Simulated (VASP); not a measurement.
Input:

```xyz
2
Lattice="0.0000 2.0064 2.0064 2.0064 0.0000 2.0064 2.0064 2.0064 0.0000" Properties=species:S:1:pos:R:3 pbc="T T T"
V      0.0000     0.0000     0.0000
N      2.0064     2.0064     2.0064
```

Level of theory: SCAN meta-GGA, VASP's PBE PAW potentials (set 64) (plane waves; VASP). Run with 520 eV cut-off, 15×15×15 Γ-centred mesh, first-order Methfessel-Paxton smearing of 0.10 eV, potentials V_sv N.

Problem. The job: VN (rock salt), 2 atoms, SCAN, static run, 520 eV, 15×15×15 Γ-centred mesh. Roughly how much core time does it take on a busy server core?

Solution. About 50 core-seconds (one run on a shared machine, a rough figure). It had 120 irreducible k-points, 13 bands, up to 446 plane waves and 21 electronic steps.

The compound is VN in the rock salt structure, which distorts at low temperature. This cell is one point of a volume scan, at 0.94 of the reference volume.
